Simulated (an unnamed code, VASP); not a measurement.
# ZnSe: VASP beside the unnamed code, part 2 of 2

One calculation is typed for both programs; each brings its own data sets. How far apart do they land? The cell is taken from a series of runs on this material, whose earlier steps may have relaxed, scaled, displaced or heated it; both programs get it as it stands.

VASP 6.6.1 and the unnamed code.

So far: The starting structure; the unnamed code: single point, HSE06, spin-orbit coupling.

## 3. VASP: single point, HSE06, spin-orbit coupling

Level of this step: HSE06, spin-orbit coupling; plane waves and PAW (Zn, Se) (VASP).

The same cell, functional and mesh now go to VASP, with its own data sets.

Lines of VASP's logs that name or quote its potential files are left out.

The run reads the wave functions of an earlier VASP run, which isn't shown here.

Contents of INCAR:

```
SYSTEM = ZnSe
PREC = Accurate
ENCUT = 400
EDIFF = 1E-06
NELM = 100
ISMEAR = 0
SIGMA = 0.01
LREAL = .FALSE.
ALGO = Normal
LHFCALC = .TRUE.
AEXX = 0.25
GGA = PE
HFSCREEN = 0.208
LASPH = .TRUE.
LNONCOLLINEAR = .TRUE.
MAGMOM = 0 0 0 0 0 0
NBANDS = 30
GGA_COMPAT = .FALSE.
LSORBIT = .TRUE.
PRECFOCK = Fast
LORBIT = 11
LWAVE = .FALSE.
LCHARG = .FALSE.
KPAR = 16
ISIF = 2
```

Contents of POSCAR:

```
ZnSe
1.0
    0.0000000000      2.8340000000      2.8340000000
    2.8340000000      0.0000000000      2.8340000000
    2.8340000000      2.8340000000      0.0000000000
Zn Se
1 1
Direct
    0.0000000000      0.0000000000      0.0000000000
    0.2500000000      0.2500000000      0.2500000000
```

Contents of KPOINTS:

```
Automatic mesh
0
Gamma
8 8 8
0 0 0
```

PAW data sets: Zn and Se (PBE family, release 64).

Command:

```console
$ mpirun -np 16 vasp_ncl
```

Numbers of over 12 decimals in the logs are rounded to 6 here.

Log:

```text
[banner, memory and clock lines left out]
running   16 mpi-ranks, on    1 nodes
 distrk:  each k-point on    1 cores,   16 groups
 distr:  one band on    1 cores,    1 groups

 POSCAR found type information on POSCAR ZnSe
 POSCAR found :  2 types and       2 ions
|                                                                             |
|           W    W    AA    RRRRR   N    N  II  N    N   GGGG   !!!           |
|           W    W   A  A   R    R  NN   N  II  NN   N  G    G  !!!           |
|           W    W  A    A  R    R  N N  N  II  N N  N  G       !!!           |
|           W WW W  AAAAAA  RRRRR   N  N N  II  N  N N  G  GGG   !            |
|           WW  WW  A    A  R   R   N   NN  II  N   NN  G    G                |
|           W    W  A    A  R    R  N    N  II  N    N   GGGG   !!!           |
|                                                                             |
|     For optimal performance we recommend to set                             |
|       NCORE = 2 up to number-of-cores-per-socket                            |
|     NCORE specifies how many cores store one orbital (NPAR=cpu/NCORE).      |
|     This setting can greatly improve the performance of VASP for DFT.       |
|     The default, NCORE=1 might be grossly inefficient on modern             |
|     multi-core architectures or massively parallel machines. Do your        |
|     Unfortunately you need to use the default for GW and RPA                |
|     calculations (for HF NCORE is supported but not extensively tested      |
|     yet).                                                                   |
|                                                                             |

 LDA part: xc-table for (Slater+PW92), standard interpolation
 found WAVECAR, reading the header
 POSCAR, INCAR and KPOINTS ok, starting setup
 FFT: planning ... GRIDC
 FFT: planning ... GRID_SOFT
 FFT: planning ... GRID
 reading WAVECAR
 the WAVECAR file was read successfully
 initial charge from wavefunction
 entering main loop
       N       E                     dE             d eps       ncg     rms          rms(c)
DAV:   1    -0.746258511033E+01   -0.74626E+01   -0.61265E-01  3522   0.242E+01    0.215E+00
DAV:   2    -0.744665493553E+01    0.15930E-01   -0.22073E-01  3072   0.883E+00    0.110E+00
DAV:   3    -0.744728136659E+01   -0.62643E-03   -0.20772E-02  3254   0.217E+00    0.673E-01
DAV:   4    -0.744707651356E+01    0.20485E-03   -0.19802E-03  2888   0.574E-01    0.393E-01
DAV:   5    -0.744696407157E+01    0.11244E-03   -0.15977E-04  3004   0.117E-01    0.223E-01
DAV:   6    -0.744693021964E+01    0.33852E-04   -0.35429E-05  2910   0.671E-02    0.123E-01
DAV:   7    -0.744691651445E+01    0.13705E-04   -0.44851E-06  2916   0.189E-02    0.666E-02
DAV:   8    -0.744691127245E+01    0.52420E-05   -0.19488E-06  2856   0.112E-02    0.353E-02
DAV:   9    -0.744690911792E+01    0.21545E-05   -0.67780E-07  2386   0.672E-03    0.186E-02
DAV:  10    -0.744690863248E+01    0.48544E-06   -0.24419E-07  1512   0.428E-03
   1 F= -.74469086E+01 E0= -.74469086E+01  d E =-.634918E-59  mag=    -0.0000     0.0000    -0.0000
```

Hardware: 16 MPI ranks of Intel Xeon Platinum 8488C (Sapphire Rapids), shared host.

From OUTCAR (step 3):

```text
ion  position               nearest neighbor table
   1  0.000  0.000  0.000-   2 2.45   2 2.45   2 2.45   2 2.45
   2  0.250  0.250  0.250-   1 2.45   1 2.45   1 2.45   1 2.45

  LATTYP: Found a face centered cubic cell.
 ALAT       =     5.6680000000

 Subroutine GETGRP returns: Found 24 space group operations
 (whereof 24 operations were pure point group operations)

The static configuration has the point symmetry T_d .

 Found     43 irreducible k-points:

   k-points           NKPTS =     43   k-points in BZ     NKDIM =    512   number of bands    NBANDS=     30

   dimension x,y,z NGX =    28 NGY =   28 NGZ =   28
   dimension x,y,z NGXF=    56 NGYF=   56 NGZF=   56

   ENCUT  =  400.0 eV  29.40 Ry    5.42 a.u.   6.54  6.54  6.54*2*pi/ulx,y,z

   NELECT =      18.0000    total number of electrons

 k-points in reciprocal lattice and weights: Automatic mesh
   0.00000000  0.00000000  0.00000000       0.002
   0.12500000  0.00000000  0.00000000       0.008
  -0.12500000  0.00000000  0.00000000       0.008
   0.25000000  0.00000000  0.00000000       0.008
  -0.25000000  0.00000000  0.00000000       0.008
   0.37500000  0.00000000  0.00000000       0.008
  -0.37500000  0.00000000  0.00000000       0.008
   0.50000000  0.00000000  0.00000000       0.008
   0.12500000  0.12500000  0.00000000       0.012
[...]
-0.37500000  0.50000000  0.12500000       0.023
  -0.25000000  0.50000000  0.25000000       0.012

  exchange ACFDT corr.  =         0.00000000  see jH, gK, PRB 81, 115126

 average (electrostatic) potential at core
       1 -29.5775       2 -52.2646

 E-fermi :   1.2121

 k-point     1 :       0.0000    0.0000    0.0000
  band No.  band energies     occupation
    ...
     14       0.6755      1.00000
     15       1.1001      1.00000
     16       1.1001      1.00000
     17       1.1001      1.00000
     18       1.1001      1.00000
     19       3.3583      0.00000
     20       3.3583      0.00000
     21       7.8072      0.00000
     22       7.8072      0.00000
     23       7.9478      0.00000
    ...

 k-point     2 :       0.1250    0.0000    0.0000
  band No.  band energies     occupation
    ...
     14      -0.3634      1.00000
     15       0.6829      1.00000
     16       0.6829      1.00000
     17       0.9346      1.00000
     18       0.9427      1.00000
     19       4.3000      0.00000
     20       4.3000      0.00000
     21       7.8234      0.00000
     22       7.8234      0.00000
     23       8.1282      0.00000
    ...

 k-point     3 :      -0.1250    0.0000    0.0000
  band No.  band energies     occupation
    ...
     14      -0.3634      1.00000
     15       0.6829      1.00000
     16       0.6829      1.00000
     17       0.9346      1.00000
     18       0.9427      1.00000
     19       4.3000      0.00000
     20       4.3000      0.00000
     21       7.8234      0.00000
     22       7.8234      0.00000
     23       8.1282      0.00000
    ...

  Total        0.2376287      0.2376287      0.2376287     -0.0000000     -0.0000000      0.0000000
  in kB        8.3633431      8.3633431      8.3633431     -0.0000000     -0.0000000      0.0000000
  external PRESSURE =       8.3633431 kB  Pullay stress =       0.0000000 kB

  energy-cutoff  :      400.00
  volume of cell :       45.52
      direct lattice vectors                 reciprocal lattice vectors
     0.000000000  2.834000000  2.834000000    -0.176429076  0.176429076  0.176429076
     2.834000000  0.000000000  2.834000000     0.176429076 -0.176429076  0.176429076
     2.834000000  2.834000000  0.000000000     0.176429076  0.176429076 -0.176429076

 POSITION                                       TOTAL-FORCE (eV/Angst)
 -----------------------------------------------------------------------------------
      0.00000      0.00000      0.00000        -0.000000     -0.000000     -0.000000
      1.41700      1.41700      1.41700         0.000000      0.000000      0.000000
 -----------------------------------------------------------------------------------
    total drift:                                0.000002      0.000002      0.000002

  FREE ENERGIE OF THE ION-ELECTRON SYSTEM (eV)
  ---------------------------------------------------
  free  energy   TOTEN  =        -7.4469086325 eV

  energy  without entropy=       -7.4469086325  energy(sigma->0) =       -7.44690863

 Spin-Orbit-Coupling matrix elements
 Ion:    1  E_soc:     -0.0077712
 Ion:    2  E_soc:     -0.0348406

 total charge
# of ion       s       p       d       tot
------------------------------------------
    1        0.497   0.440   9.821  10.758
    2        1.444   2.495   0.027   3.966
--------------------------------------------------
tot          1.941   2.935   9.848  14.724

 magnetization (x)
# of ion       s       p       d       tot
------------------------------------------
    1        0.000   0.000  -0.000   0.000
    2        0.000   0.000   0.000   0.000
--------------------------------------------------
tot          0.000   0.000  -0.000   0.000

 magnetization (y)
# of ion       s       p       d       tot
------------------------------------------
    1        0.000   0.000  -0.000   0.000
    2       -0.000   0.000   0.000   0.000
--------------------------------------------------
tot         -0.000   0.000  -0.000   0.000

 magnetization (z)
# of ion       s       p       d       tot
------------------------------------------
    1        0.000  -0.000  -0.000   0.000
    2        0.000   0.000  -0.000   0.000
--------------------------------------------------
tot          0.000  -0.000  -0.000   0.000

[... 3 further parts left out ...]
```

The run ends at a pressure of 0.84 GPa.

## 4. Side by side

Known differences besides the potentials themselves: spin-orbit coupling enters by fully relativistic files in the unnamed code and inside the spheres in VASP; exact exchange at q = 0 is treated differently, which shows on coarse meshes; VASP keeps PBE cores, the unnamed code makes them for the functional; fixed occupations in the unnamed code, narrow Gaussian smearing in VASP; the data sets hold 28 valence electrons in the unnamed code (on its fully relativistic PAW (standard-fr) files) and 18 in VASP; the cutoff is 420 eV in the unnamed code and 400 eV in VASP; VASP takes a coarser grid for exact exchange (PRECFOCK = Fast). Total energies have different zeros and are not compared.

Compared:

```csv
quantity,unnamed code,VASP,difference
gap on the k mesh (eV),2.269,2.258,+0.010
```

A gap on the mesh is an upper bound, since the band edges may lie between its points.

## 5. Summary of results

```json
{"difference in gap on the k mesh (single point, HSE06, spin-orbit coupling)": "0.010 eV"}
```

**Reading.** The difference in gap on the k mesh is 0.010 eV (single point, HSE06, spin-orbit coupling), within the 0.08 eV picked in this series as the mark of a large difference. The data sets hold unlike numbers of valence electrons (28 in the unnamed code and 18 in VASP), so part of the differences may come from the potentials. Such differences can come from data sets, numerical settings and the points named under the comparisons, not from the functional's error against experiment.

[Lines on the potential files, build, host, timing and source positions are cut from VASP's logs without a mark.]

[Logs are printed without paths, hosts, clocks, repeated set-up lines and the standing remarks that a program may print on its own settings, such as how far it seeks lower states.]

[Hosts, paths, dates, database ids (printed as entryN), source tags and the programs' standing remarks are cut or masked in the printed files.]

[VASP runs that did not converge can be left out without a line of their own.]
